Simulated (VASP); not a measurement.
Computed with PBEsol GGA, VASP's PBE PAW potentials (set 64) (plane waves; VASP).

A VASP calculation is set up with these files.

### POSCAR
```
Yb
1
    0.0000000000     2.6409333667     2.6409333667
    2.6409333667     0.0000000000     2.6409333667
    2.6409333667     2.6409333667     0.0000000000
Yb
1
Direct
  0.0000000000   0.0000000000   0.0000000000
```

### KPOINTS
```
Automatic mesh
0
Gamma
8 8 8
0 0 0
```

**INCAR**
```
# general
SYSTEM   =  Yb
PREC     =  Accurate
ENCUT    =  520
LREAL    =  .FALSE.
LASPH    =  .TRUE.

# electronic loop
EDIFF    =  1E-6
NELM     =  100
ALGO     =  Normal
LMAXMIX  =  6

# smearing
ISMEAR   =  0
SIGMA    =  0.05

# functional
GGA      =  PS

# ions
IBRION   =  2
NSW      =  60
ISIF     =  3
EDIFFG   =  -0.01

# output
LWAVE    =  .FALSE.
LCHARG   =  .FALSE.
```

POTCAR, in this order: Yb_2 (PBE.64 set). Program: vasp_std.

The resulting files:

**OSZICAR**
```
       N       E                     dE             d eps       ncg     rms          rms(c)
DAV:   1     0.316474481206E+01    0.31647E+01   -0.45326E+03   472   0.888E+02
DAV:   2    -0.170918361386E+01   -0.48739E+01   -0.47332E+01   544   0.528E+01
DAV:   3    -0.174611016634E+01   -0.36927E-01   -0.36926E-01   592   0.538E+00
DAV:   4    -0.174624876158E+01   -0.13860E-03   -0.13860E-03   696   0.255E-01
DAV:   5    -0.174624891807E+01   -0.15649E-06   -0.15659E-06   584   0.670E-03    0.823E+00
DAV:   6    -0.175441159851E+01   -0.81627E-02   -0.87346E-04   616   0.279E-01    0.493E+00
DAV:   7    -0.175926937271E+01   -0.48578E-02   -0.20914E-03   576   0.434E-01    0.378E-02
DAV:   8    -0.175925014743E+01    0.19225E-04   -0.44528E-05   544   0.665E-02    0.179E-02
DAV:   9    -0.175924915315E+01    0.99428E-06   -0.70275E-06   648   0.248E-02
   1 F= -.17592492E+01 E0= -.17591782E+01  d E =-.175925E+01
       N       E                     dE             d eps       ncg     rms          rms(c)
DAV:   1    -0.175937875735E+01   -0.12861E-03   -0.21958E-03   464   0.398E-01    0.482E-02
DAV:   2    -0.175929575836E+01    0.82999E-04   -0.66625E-05   464   0.746E-02    0.285E-02
DAV:   3    -0.175925693113E+01    0.38827E-04   -0.95164E-05   504   0.804E-02    0.122E-02
DAV:   4    -0.175925729535E+01   -0.36423E-06   -0.19742E-06   408   0.129E-02
   2 F= -.17592573E+01 E0= -.17591936E+01  d E =-.814220E-05
```

File OUTCAR:
```
------------------------ aborting loop because EDIFF is reached ----------------------------------------
  FORCE on cell =-STRESS in cart. coord.  units (eV):
  Direction    XX          YY          ZZ          XY          YZ          ZX
  --------------------------------------------------------------------------------------
  Total       -0.0033008     -0.0033008     -0.0033008     -0.0000000     -0.0000000      0.0000000
  in kB       -0.1438576     -0.1438576     -0.1438576     -0.0000000     -0.0000000      0.0000000
  external PRESSURE =      -0.1438576 kB  Pullay stress =       0.0000000 kB
  volume of cell :       36.76
      direct lattice vectors                 reciprocal lattice vectors
    -0.000000000  2.639086910  2.639086910    -0.189459467  0.189459467  0.189459467
     2.639086910 -0.000000000  2.639086910     0.189459467 -0.189459467  0.189459467
     2.639086910  2.639086910  0.000000000     0.189459467  0.189459467 -0.189459467
 POSITION                                       TOTAL-FORCE (eV/Angst)
 -----------------------------------------------------------------------------------
      2.63909     -0.00000      2.63909        -0.000000      0.000000      0.000000
 -----------------------------------------------------------------------------------
    total drift:                                0.000000     -0.000000      0.000000
  FREE ENERGIE OF THE ION-ELECTRON SYSTEM (eV)
  ---------------------------------------------------
  free  energy   TOTEN  =        -1.7592572954 eV

  energy  without entropy=       -1.7591298325  energy(sigma->0) =       -1.75919356

 reached required accuracy - stopping structural energy minimisation
```
(Selected blocks of OUTCAR.)

File CONTCAR:
```
Yb
   1.00000000000000
    -0.0000000000000000    2.6390869096903060    2.6390869096903060
     2.6390869096903060   -0.0000000000000000    2.6390869096903060
     2.6390869096903060    2.6390869096903060    0.0000000000000000
  Yb
     1
Direct
     0.0000000000000000    1.0000000000000000    0.0000000000000000
```

The 4f electrons are frozen in the core of the lanthanide potential, so the 4f levels are missing from the bands. Yb is divalent in this metal, with a filled 4f shell that carries no moment.

The compound is Yb in the fcc structure. This run relaxes it. Symmetry was kept, so distortions that lower it aren't found. The start is the result of an earlier pass.
